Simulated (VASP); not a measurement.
These are PBEsol GGA, VASP's PBE PAW potentials (set 64) (plane waves; VASP) values and carry that method's errors.

The input files of a VASP run:

KPOINTS:
```
Automatic mesh
0
Gamma
10 10 7
0 0 0
```

**POSCAR**
```
MnSb
1
    1.9890044059    -3.4450567607     0.0000000000
    1.9890044059     3.4450567607    -0.0000000000
    0.0000000000    -0.0000000000     5.4379427300
Mn Sb
2 2
Direct
  0.0000000000   0.0000000000   0.5000000000
  0.0000000000   0.0000000000   1.0000000000
  0.3333330000   0.6666670000   0.2500000000
  0.6666670000   0.3333330000   0.7500000000
```

**INCAR**
```
! general
SYSTEM  = MnSb
PREC    = Accurate
ENCUT   = 400   ! plane-wave cut-off (eV)
LREAL   = F   ! projection in real space or not
LASPH   = T   ! aspherical one-centre terms

! electronic loop
EDIFF   = 1E-7
NELM    = 100   ! most electronic steps
ALGO    = Normal   ! blocked Davidson
LMAXMIX = 4   ! l cut-off of mixed one-centre charges

! smearing
ISMEAR  = -5   ! tetrahedra, Bloechl

! functional
GGA     = PS   ! PBEsol

! spin
ISPIN   = 2
MAGMOM  = 2*2.8 2*-0.1

! ions
ISIF    = 2

! output
LWAVE   = F
LCHARG  = T
LORBIT  = 11
NEDOS   = 601
```

POTCAR, in this order: Mn_pv Sb (PBE.64 set). Program: vasp_std.

Unless said otherwise, spin-orbit coupling is left out, though it shifts the bands of the heavy elements here.

Q: Predict the energy per atom (σ→0), cell moment, band gap (on the k-mesh).

A: 
The energy per atom (σ→0) is -687.2 kJ/mol-atom, the cell moment is 5.65 μB and the band gap (on the k-mesh) is none (metal, semimetal or under 0.01 eV).

OSZICAR:
```
...
DAV:  10    -0.284884844931E+02   -0.94403E-03   -0.11552E-02  6122   0.824E-01    0.609E-01
DAV:  11    -0.284881627486E+02    0.32174E-03   -0.80409E-04  6321   0.227E-01    0.336E-01
DAV:  12    -0.284881743732E+02   -0.11625E-04   -0.42636E-04  6468   0.182E-01    0.158E-01
DAV:  13    -0.284882021892E+02   -0.27816E-04   -0.10858E-04  6283   0.806E-02    0.810E-02
DAV:  14    -0.284882119064E+02   -0.97172E-05   -0.15416E-05  5962   0.284E-02    0.244E-02
DAV:  15    -0.284882111905E+02    0.71586E-06   -0.10772E-06  6103   0.940E-03    0.933E-03
DAV:  16    -0.284882112440E+02   -0.53485E-07   -0.13377E-07  3804   0.259E-03
   1 F= -.28488211E+02 E0= -.28488211E+02  d E =0.000000E+00  mag=     5.6507
```

The compound is MnSb in the NiAs type structure. It was relaxed first, which changed the volume by -13 %.
